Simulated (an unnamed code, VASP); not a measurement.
Ta2NF2: VASP beside the unnamed code

```xyz
5
Lattice="3.0550 0.0000 0.0000 -1.5275 2.6457 0.0000 0.0000 0.0000 35.2663" Properties=species:S:1:pos:R:3 pbc="T T T"
Ta    0.0000    1.7638   18.3045
Ta    1.5275    0.8819   15.6955
N     0.0000    0.0000   17.0000
F     0.0000    0.0000   19.7637
F     0.0000    0.0000   14.2363
```

Change from the starting cell: biaxial strain +0.040, atoms relaxed.

Alike in both runs: functional PBE; dispersion D3(BJ); k mesh 15 × 15 × 1; occupations gaussian, width 0.1 eV; no spin polarisation.

The unnamed code relaxed the structure, and its values are those at the end. VASP's run is a single point on that final structure, the one shown.

|  | VASP | unnamed code |
| --- | --- | --- |
| version | VASP 6.6.1 | unnamed code |
| potentials or method | VASP PAW PBE potentials, release 64 (Ta_pv, N, F) | scalar-relativistic, plane waves, PAW |
| plane-wave cutoff (eV) | 520 | 420 |
| valence electrons in the cell | 41 | 45 |

VASP gave:

| Quantity | Value |
| --- | --- |
| gap on the k mesh at the Fermi level (eV) | none |
| rms of the force components (eV/Å) | 0.012 |
| work function, face that differs most (eV) | 4.14 |

**Question.** What did the unnamed code give for the same quantities?

**Answer.** gap on the k mesh at the Fermi level (eV): none; rms of the force components (eV/Å): 0.000; work function, face that differs most (eV): 4.17.

A gap of «none» marks a metal or a gap that the smearing closes. The two sets of potentials don't hold the same shells in valence. The unnamed code warned: «stress_scf_threshold_loose».

Caveats: an odd number of electrons without spin polarisation forces a metal; a magnetic or distorted state may lie lower. The runs have no spin-orbit coupling, so splittings on Ta are missing.
